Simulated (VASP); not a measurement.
```
BN
1.0
    1.25644    -2.15445     0.00000
    1.25644     2.15445     0.00000
    0.00000     0.00000     7.64833
B N
2 2
Cartesian
  1.25644   0.71815   1.91208
  1.25644  -0.71815   5.73625
  1.25644  -0.71815   1.91208
  1.25644   0.71815   5.73625
```

These are PBE GGA, VASP's PBE PAW potentials (set 64) (plane waves; VASP) values and carry that method's errors. Run with 600 eV cut-off, 10×10×4 Γ-centred mesh, Gaussian smearing of 0.050 eV, potentials B N.

Without a dispersion term in the relaxation, distances and binding between the weakly bound layers, chains or molecules are unreliable, and so is what depends on them.

Question: Predict the energy per atom (σ→0), pressure.

Answer: 
- energy per atom (σ→0) = -8.800 eV/atom
- pressure = 3.05 GPa

Total energies compare only between runs with the same potentials, cut-off and functional.

The compound is BN in the hex structure. This cell was strained or had an atom moved on purpose.
